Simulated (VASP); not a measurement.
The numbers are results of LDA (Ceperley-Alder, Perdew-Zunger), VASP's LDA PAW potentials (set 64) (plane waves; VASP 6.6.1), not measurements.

The input files of a VASP run:

POSCAR:
```
YB2
1
    3.3008400000     0.0000000000     0.0000000000
   -1.6504200000     2.8586110000     0.0000000000
    0.0000000000     0.0000000000     3.8625000000
Y B
1 2
Direct
  0.0000000000   0.0000000000   0.0000000000
  0.3333330000   0.6666670000   0.5000000000
  0.6666670000   0.3333330000   0.5000000000
```

INCAR:
```
# general
SYSTEM   =  YB2
PREC     =  Accurate
ENCUT    =  400   # plane-wave cut-off (eV)
LREAL    =  .False.
LASPH    =  .True.   # aspherical one-centre terms

# electronic loop
EDIFF    =  1E-6   # SCF stop (eV)
NELM     =  100   # most electronic steps
ALGO     =  Normal   # blocked Davidson
LMAXMIX  =  4   # l cut-off of mixed one-centre charges

# smearing
ISMEAR   =  -1
SIGMA    =  0.1   # width (eV)

# ions
ISIF     =  2   # forces and stress, cell fixed

# output
LWAVE    =  .False.
LCHARG   =  .False.
```

File KPOINTS:
```
Automatic mesh
0
G
 8 8 6
0 0 0
```

POTCAR, in this order: Y_sv B (LDA.64 set). Program: vasp_std.

The resulting files:

File OSZICAR:
```
       N       E                     dE             d eps       ncg     rms          rms(c)
DAV:   1     0.308094348402E+02    0.30809E+02   -0.71846E+03   960   0.108E+03
DAV:   2    -0.239917642588E+02   -0.54801E+02   -0.52293E+02  1196   0.211E+02
DAV:   3    -0.258961026890E+02   -0.19043E+01   -0.18873E+01  1360   0.323E+01
DAV:   4    -0.259512323101E+02   -0.55130E-01   -0.55100E-01  1328   0.533E+00
DAV:   5    -0.259527428219E+02   -0.15105E-02   -0.15105E-02  1408   0.646E-01    0.348E+01
DAV:   6    -0.238669530546E+02    0.20858E+01   -0.50380E+00  1200   0.135E+01    0.283E+01
DAV:   7    -0.238104048428E+02    0.56548E-01   -0.15840E+00  1460   0.752E+00    0.132E+01
DAV:   8    -0.238014948919E+02    0.89100E-02   -0.63606E-01  1148   0.532E+00    0.320E+00
DAV:   9    -0.237737502794E+02    0.27745E-01   -0.15267E-01  1152   0.251E+00    0.637E-01
DAV:  10    -0.237728511790E+02    0.89910E-03   -0.71678E-03  1180   0.675E-01    0.253E-01
DAV:  11    -0.237728655034E+02   -0.14324E-04   -0.28635E-04  1324   0.153E-01    0.138E-02
DAV:  12    -0.237728653788E+02    0.12465E-06   -0.58176E-06  1240   0.176E-02
   1 F= -.23772865E+02 E0= -.23757766E+02  d E =-.301984E-01
```

**OUTCAR**
```
------------------------ aborting loop because EDIFF is reached ----------------------------------------
  FORCE on cell =-STRESS in cart. coord.  units (eV):
  Direction    XX          YY          ZZ          XY          YZ          ZX
  --------------------------------------------------------------------------------------
  Total       -1.8980683     -1.8980679     -1.7427473      0.0000000      0.0000000     -0.0000000
  in kB      -83.4400202    -83.4400031    -76.6120327      0.0000000      0.0000000     -0.0000000
  external PRESSURE =     -81.1640187 kB  Pullay stress =       0.0000000 kB
  volume of cell :       36.45
      direct lattice vectors                 reciprocal lattice vectors
     3.300840000  0.000000000  0.000000000     0.302953188  0.174910122  0.000000000
    -1.650420000  2.858611000  0.000000000     0.000000000  0.349820245  0.000000000
     0.000000000  0.000000000  3.862500000     0.000000000  0.000000000  0.258899676
  FREE ENERGIE OF THE ION-ELECTRON SYSTEM (eV)
  ---------------------------------------------------
  free  energy   TOTEN  =       -23.7728653788 eV

  energy  without entropy=      -23.7426669607  energy(sigma->0) =      -23.75776617
```
(Selected blocks of OUTCAR.)

File OUTCAR:
```
 val. band max:        4.8707968906   @ k =   0.2500   0.1250   0.3333

 cond. band min:       4.9227739899   @ k =   0.3750   0.2500   0.0000


 Fermi energy:         4.8984645794

 k-point     1 :       0.0000    0.0000    0.0000
  band No.  band energies     occupation
      1     -35.9586      2.00000
      2     -16.2229      2.00000
      3     -15.6874      2.00000
      4     -15.6874      2.00000
      5      -5.5938      2.00000
      6       3.7482      1.99998
      7       4.2581      1.99669
      8       4.2582      1.99669
      9       4.2645      1.99648
     10      10.2393      0.00000
     11      10.2394      0.00000
     12      10.3123      0.00000

 k-point     2 :       0.1250   -0.0000    0.0000
  band No.  band energies     occupation
      1     -35.9393      2.00000
      2     -16.1923      2.00000
      3     -15.8600      2.00000
      4     -15.7236      2.00000
      5      -5.3018      2.00000
      6       3.3554      2.00000
      7       3.5602      2.00000
      8       4.1661      1.99868
      9       4.6033      1.90066
     10       9.0012      0.00000
     11       9.8181      0.00000
     12      10.4479      0.00000

 k-point     3 :       0.2500   -0.0000    0.0000
  band No.  band energies     occupation
      1     -35.8923      2.00000
      2     -16.2533      2.00000
      3     -16.1175      2.00000
      4     -15.8097      2.00000
      5      -4.4997      2.00000
      6       1.6228      2.00000
      7       3.1797      2.00000
      8       3.8817      1.99992
      9       5.0247      0.44105
     10       8.4068      0.00000
     11       9.5384      0.00000
     12      10.1333      0.00000

 k-point     4 :       0.3750    0.0000    0.0000
  band No.  band energies     occupation
      1     -35.8446      2.00000
      2     -16.6191      2.00000
      3     -16.0413      2.00000
      4     -15.8939      2.00000
      5      -3.3186      2.00000
      6      -0.1765      2.00000
...
```

At this cut-off the stress carries a Pulay error, which pulls relaxed volumes low.

The structure comes from a computed database's YB2 entry (P6/mmm); how it stands against other phases isn't given here. The cell was not relaxed at this level. The run is one of a series of settings (GGA removed, POTCAR Y_sv B (LDA.64 set) against the base run), some of them coarse on purpose. The electron count is odd and the run is not spin-polarised, which forces a metal.
